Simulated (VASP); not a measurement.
These are LDA (Ceperley-Alder, Perdew-Zunger) with spin-orbit coupling, VASP's LDA PAW potentials (set 64) (plane waves; VASP) values and carry that method's errors.

The input files of a VASP run:

### INCAR
```
SYSTEM = YAs
PREC = Accurate
ENCUT = 400
EDIFF = 1E-6
NELM = 100
ALGO = Normal
LREAL = .FALSE.
LASPH = .TRUE.
ISMEAR = 0
SIGMA = 0.05
LMAXMIX = 4
LWAVE = .FALSE.
LCHARG = .FALSE.
LSORBIT = .TRUE.
MAGMOM = 0 0 0 0 0 0
GGA_COMPAT = .FALSE.
```

### KPOINTS_OPT
```
k-points along high-symmetry lines
8
Line-mode
Reciprocal
  0.000000   0.000000   0.000000 ! GAMMA
  0.500000   0.000000   0.500000 ! X

  0.500000   0.000000   0.500000 ! X
  0.625000   0.250000   0.625000 ! U

  0.375000   0.375000   0.750000 ! K
  0.000000   0.000000   0.000000 ! GAMMA

  0.000000   0.000000   0.000000 ! GAMMA
  0.500000   0.500000   0.500000 ! L

  0.500000   0.500000   0.500000 ! L
  0.500000   0.250000   0.750000 ! W

  0.500000   0.250000   0.750000 ! W
  0.500000   0.000000   0.500000 ! X
```

File KPOINTS:
```
Regular mesh
0
G
 10 10 10
0 0 0
```

**POSCAR**
```
YAs
1.0
  0.0000000000   2.8507025255   2.8507025255
  2.8507025255   0.0000000000   2.8507025255
  2.8507025255   2.8507025255   0.0000000000
Y As
1 1
Cartesian
  0.0000000000   0.0000000000   0.0000000000
  2.8507025255   2.8507025255   2.8507025255
```

POTCAR, in this order: Y_sv As (LDA.64 set). Program: vasp_ncl.

Task: What does the run give for the energy per atom (σ→0), band gap (over mesh and band path)?

Result: 
```
Quantity                                                               Value
----------------------------------  ----------------------------------------
energy per atom (σ→0)                                         -7.826 eV/atom
band gap (over mesh and band path)  none (metal, semimetal or under 0.01 eV)
```

OSZICAR:
```
...
DAV:   9    -0.156538485641E+02    0.96759E-04   -0.21956E-02  2864   0.101E+00    0.485E-01
DAV:  10    -0.156531736353E+02    0.67493E-03   -0.57567E-03  2768   0.438E-01    0.199E-01
DAV:  11    -0.156530857254E+02    0.87910E-04   -0.67624E-04  3224   0.204E-01    0.365E-02
DAV:  12    -0.156530858091E+02   -0.83699E-07   -0.41441E-05  2992   0.497E-02    0.268E-02
DAV:  13    -0.156530859527E+02   -0.14361E-06   -0.36389E-06  2840   0.148E-02
   1 F= -.15653086E+02 E0= -.15652948E+02  d E =-.276612E-03  mag=     0.0000    -0.0000    -0.0000
       N       E                     dE             ncg
       N       E                     dE             ncg
```

The structure comes from a computed database's YAs entry (Fm-3m); how it stands against other phases isn't given here. It was relaxed first, which changed the volume by -6 %.
